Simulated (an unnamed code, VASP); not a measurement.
# CoCl2 (2H CoCl2 monolayer): VASP beside the unnamed code, part 2 of 2

Aim: how closely do two programs agree when they are given the same cell, functional and k mesh? The structure shown is the end of the unnamed-code relaxation below.

VASP 6.6.1 and the unnamed code.

So far: The starting structure; the unnamed code: relaxation, PBE.

## 3. VASP: single point, PBE

Level of this step: PBE, spin-polarised from a ferromagnetic start; plane waves and PAW (Co, Cl) (VASP).

The same cell, functional, mesh and smearing now go to VASP, with its own data sets.

Lines of VASP's logs that name or quote its potential files are left out.

The input, INCAR:

```
SYSTEM = CoCl2
PREC = Accurate
ENCUT = 600
EDIFF = 1E-06
NELM = 200
ISMEAR = -1
SIGMA = 0.05
LREAL = .FALSE.
ALGO = Normal
GGA = PE
NBANDS = 21
ISPIN = 2
MAGMOM = 2.45 0.21 0.21
LASPH = .TRUE.
LMAXMIX = 4
LORBIT = 11
LWAVE = .FALSE.
LCHARG = .FALSE.
ISIF = 2
GGA_COMPAT = .FALSE.
```

The input, POSCAR:

```
CoCl2
1.0
    3.3769326168      0.0000000000      0.0000000000
   -1.6884663084      2.9245094330      0.0000000000
    0.0000000000      0.0000000000     15.9500000000
Co Cl
1 2
Direct
    0.0000000000      0.0000000000      0.5000000000
    0.3333333333      0.6666666667      0.5936965147
    0.3333333333      0.6666666667      0.4063034853
```

The input, KPOINTS:

```
Automatic mesh
0
Gamma
8 8 1
0 0 0
```

Potentials, in the order of the species: Co and Cl (PBE family, release 64).

Launch:

```sh
> mpirun -np 1 vasp_std
```

Numbers of over 12 decimals in the logs are rounded to 6 here.

Output:

```text
[banner, memory and clock lines left out]
running    1 mpi-ranks, on    1 nodes
 distrk:  each k-point on    1 cores,    1 groups
 distr:  one band on    1 cores,    1 groups

 POSCAR found type information on POSCAR CoCl
 POSCAR found :  2 types and       3 ions
 LDA part: xc-table for (Slater+PW92), standard interpolation
 POSCAR, INCAR and KPOINTS ok, starting setup
 FFT: planning ... GRIDC
 FFT: planning ... GRID_SOFT
 FFT: planning ... GRID
 WAVECAR not read
 entering main loop
       N       E                     dE             d eps       ncg     rms          rms(c)
DAV:   1     0.189155382087E+03    0.18916E+03   -0.91623E+03   840   0.964E+02
DAV:   2     0.156683566428E+02   -0.17349E+03   -0.15964E+03  1014   0.215E+02
DAV:   3    -0.124984215997E+02   -0.28167E+02   -0.27536E+02  1071   0.907E+01
DAV:   4    -0.132925797384E+02   -0.79416E+00   -0.79151E+00  1069   0.190E+01
DAV:   5    -0.133134021136E+02   -0.20822E-01   -0.20814E-01  1160   0.298E+00    0.132E+01
DAV:   6    -0.132981369925E+02    0.15265E-01   -0.20639E+01  1180   0.607E+01    0.218E+01
DAV:   7    -0.118880389713E+02    0.14101E+01   -0.68788E+00  1056   0.517E+01    0.676E+00
DAV:   8    -0.119099629514E+02   -0.21924E-01   -0.82291E-01  1102   0.826E+00    0.303E+00
DAV:   9    -0.119405168912E+02   -0.30554E-01   -0.20393E-01  1109   0.851E+00    0.235E+00
DAV:  10    -0.119160218187E+02    0.24495E-01   -0.76712E-02  1042   0.547E+00    0.112E+00
DAV:  11    -0.119191668772E+02   -0.31451E-02   -0.23263E-02  1110   0.261E+00    0.298E-01
DAV:  12    -0.119376579321E+02   -0.18491E-01   -0.85754E-03   986   0.577E-01    0.162E-01
DAV:  13    -0.119462762256E+02   -0.86183E-02   -0.45825E-04  1065   0.182E-01    0.971E-02
DAV:  14    -0.119531145503E+02   -0.68383E-02   -0.21472E-04   935   0.870E-02    0.472E-02
DAV:  15    -0.119540639818E+02   -0.94943E-03   -0.68820E-05  1059   0.571E-02    0.136E-02
DAV:  16    -0.119541541603E+02   -0.90178E-04   -0.81051E-06  1059   0.274E-02    0.125E-02
DAV:  17    -0.119541090147E+02    0.45146E-04   -0.13296E-06   852   0.914E-03    0.103E-02
DAV:  18    -0.119541336254E+02   -0.24611E-04   -0.17434E-06   832   0.209E-02    0.327E-03
DAV:  19    -0.119541771696E+02   -0.43544E-04   -0.14319E-06   869   0.861E-03    0.244E-03
DAV:  20    -0.119541836886E+02   -0.65189E-05   -0.20144E-07   879   0.453E-03    0.187E-03
DAV:  21    -0.119541947212E+02   -0.11033E-04   -0.26840E-07   782   0.318E-03    0.128E-03
DAV:  22    -0.119541952121E+02   -0.49090E-06   -0.51741E-08   782   0.143E-03
   1 F= -.11954195E+02 E0= -.11938955E+02  d E =-.304801E-01  mag=     3.0000
```

OUTCAR, selected parts (step 3):

```text
ion  position               nearest neighbor table
   1  0.000  0.000  0.500-   2 2.46   3 2.46   2 2.46   3 2.46   2 2.46   3 2.46
   2  0.333  0.667  0.594-   1 2.46   1 2.46   1 2.46
   3  0.333  0.667  0.406-   1 2.46   1 2.46   1 2.46

  LATTYP: Found a hexagonal cell.
 ALAT       =     3.3769326168
 C/A-ratio  =     4.7232212809

 Subroutine GETGRP returns: Found 12 space group operations
 (whereof 12 operations were pure point group operations)

The static configuration has the point symmetry D_3h.

 Found     10 irreducible k-points:

   k-points           NKPTS =     10   k-points in BZ     NKDIM =     10   number of bands    NBANDS=     21

   dimension x,y,z NGX =    28 NGY =   28 NGZ =  128
   dimension x,y,z NGXF=    56 NGYF=   56 NGZF=  256

   ENCUT  =  600.0 eV  44.10 Ry    6.64 a.u.   6.74  6.74 31.86*2*pi/ulx,y,z

   NELECT =      23.0000    total number of electrons

 k-points in reciprocal lattice and weights: Automatic mesh
   0.00000000  0.00000000  0.00000000       0.016
   0.12500000 -0.00000000  0.00000000       0.094
   0.25000000 -0.00000000  0.00000000       0.094
   0.37500000  0.00000000  0.00000000       0.094
   0.50000000 -0.00000000  0.00000000       0.047
   0.12500000  0.12500000  0.00000000       0.094
   0.25000000  0.12500000  0.00000000       0.188
   0.37500000  0.12500000  0.00000000       0.188
   0.25000000  0.25000000  0.00000000       0.094
   0.37500000  0.25000000  0.00000000       0.094

 average (electrostatic) potential at core
       1 -91.2527       2 -98.0372       3 -98.0372

 E-fermi :  -2.2346

 spin component 1
 k-point     1 :       0.0000    0.0000    0.0000
  band No.  band energies     occupation
    ...
      9      -4.4046      1.00000
     10      -3.4869      1.00000
     11      -3.4869      1.00000
     12      -3.3735      1.00000
     13      -3.3735      1.00000
     14       1.0883      0.00000
     15       3.2705      0.00000
     16       3.3577      0.00000
     17       4.6654      0.00000
     18       4.8824      0.00000
    ...

 k-point     2 :       0.1250   -0.0000    0.0000
  band No.  band energies     occupation
    ...
      9      -4.5385      1.00000
     10      -3.8223      1.00000
     11      -3.6311      1.00000
     12      -3.5356      1.00000
     13      -3.4450      1.00000
     14       1.6577      0.00000
     15       3.5770      0.00000
     16       3.6049      0.00000
     17       5.0656      0.00000
     18       5.2644      0.00000
    ...

 k-point     3 :       0.2500   -0.0000    0.0000
  band No.  band energies     occupation
    ...
      9      -4.8206      1.00000
     10      -3.9128      1.00000
     11      -3.8866      1.00000
     12      -3.8829      1.00000
     13      -3.3631      1.00000
     14       2.4773      0.00000
     15       3.8847      0.00000
     16       4.3791      0.00000
     17       4.8269      0.00000
     18       5.8398      0.00000
    ...

 k-point     4 :       0.3750    0.0000    0.0000
  band No.  band energies     occupation
    ...
      9      -4.8644      1.00000
     10      -4.2939      1.00000
     11      -4.0765      1.00000
     12      -3.5358      1.00000
     13      -3.3011      1.00000
     14       2.3267      0.00000
     15       3.4228      0.00000
     16       5.1662      0.00000
     17       5.5611      0.00000
     18       5.6468      0.00000
    ...

 k-point     5 :       0.5000   -0.0000    0.0000
  band No.  band energies     occupation
    ...
      9      -4.7297      1.00000
     10      -4.4661      1.00000
     11      -4.2450      1.00000
     12      -3.3647      1.00000
     13      -3.2798      1.00000
     14       1.9610      0.00000
     15       3.2853      0.00000
     16       4.9633      0.00000
     17       6.2658      0.00000
     18       7.0443      0.00000
    ...

 k-point     6 :       0.1250    0.1250    0.0000
  band No.  band energies     occupation
    ...
      9      -4.7618      1.00000
     10      -4.0197      1.00000
     11      -3.8628      1.00000
     12      -3.7996      1.00000
     13      -3.3866      1.00000
     14       2.3692      0.00000
     15       3.8994      0.00000
     16       4.1474      0.00000
     17       5.2764      0.00000
     18       5.5733      0.00000
    ...

  Total       -0.0515849     -0.0515849     -0.0478622      0.0000000      0.0000000      0.0000000
  in kB       -0.5246833     -0.5246833     -0.4868189      0.0000000      0.0000000      0.0000000
  external PRESSURE =      -0.5120618 kB  Pullay stress =       0.0000000 kB

  energy-cutoff  :      600.00
  volume of cell :      157.52
      direct lattice vectors                 reciprocal lattice vectors
     3.376932617  0.000000000  0.000000000     0.296126726  0.170968845  0.000000000
    -1.688466308  2.924509433  0.000000000     0.000000000  0.341937690  0.000000000
     0.000000000  0.000000000 15.950000000     0.000000000  0.000000000  0.062695925

 POSITION                                       TOTAL-FORCE (eV/Angst)
 -----------------------------------------------------------------------------------
      0.00000      0.00000      7.97500         0.000000     -0.000000      0.000000
     -0.00000      1.94967      9.46946        -0.000000      0.000000     -0.012426
     -0.00000      1.94967      6.48054        -0.000000      0.000000      0.012426
 -----------------------------------------------------------------------------------
    total drift:                                0.000001     -0.000000     -0.000000

  FREE ENERGIE OF THE ION-ELECTRON SYSTEM (eV)
  ---------------------------------------------------
  free  energy   TOTEN  =       -11.9541952121 eV

  energy  without entropy=      -11.9237150848  energy(sigma->0) =      -11.93895515

 total charge
# of ion       s       p       d       tot
------------------------------------------
    1        0.282   0.305   7.129   7.716
    2        1.607   3.486   0.000   5.093
    3        1.607   3.486   0.000   5.093
--------------------------------------------------
tot          3.496   7.277   7.129  17.901

 magnetization (x)
# of ion       s       p       d       tot
------------------------------------------
    1        0.008   0.008   2.428   2.444
    2        0.011   0.204   0.000   0.215
    3        0.011   0.204   0.000   0.215
--------------------------------------------------
tot          0.029   0.417   2.428   2.874

[... 6 further parts left out ...]
```

## 4. Comparison

Known differences besides the potentials themselves: VASP starts from the moments at which the unnamed code ended; the data sets hold 31 valence electrons in the unnamed code (on its PAW soft_1 files) and 23 in VASP; the cutoff is 420 eV in the unnamed code and 600 eV in VASP; the unnamed code's pressure holds a Pulay correction, VASP's none; site moments are counted in spheres of each program's own size. Total energies have different zeros and are not compared.

The two programs side by side:

| quantity | unnamed code | VASP | difference |
| --- | --- | --- | --- |
| pressure (GPa) | 0.00 | -0.05 | +0.05 |
| total moment (μB) | 3.00 | 3.00 | 0.00 |
| moment on Co1 (μB) | 2.45 | 2.44 | 0.00 |
| moment on Cl2 (μB) | 0.21 | 0.21 | 0.00 |
| moment on Cl3 (μB) | 0.21 | 0.21 | 0.00 |

The largest component of a force difference here is 12 meV/Å. Where the cell holds vacuum, a pressure given here is an average over it and none of the material.

## 5. Outcome

| Property | Result |
| --- | --- |
| difference in total moment (single point, PBE) | 0 μB |

In words: The difference in total moment is 0 μB (single point, PBE). The data sets hold unlike numbers of valence electrons (31 in the unnamed code and 23 in VASP), so part of the differences may come from the potentials. How closely two codes agree says nothing of how well the functional describes the real material.

[Lines on the potential files, build, host, timing and source positions are cut from VASP's logs without a mark.]

[Logs are printed without paths, hosts, clocks, repeated set-up lines and the standing remarks that a program may print on its own settings, such as how far it seeks lower states.]

[Hosts, paths, dates, database ids (printed as entryN), source tags and the programs' standing remarks are cut or masked in the printed files.]

[VASP runs that did not converge can be left out without a line of their own.]
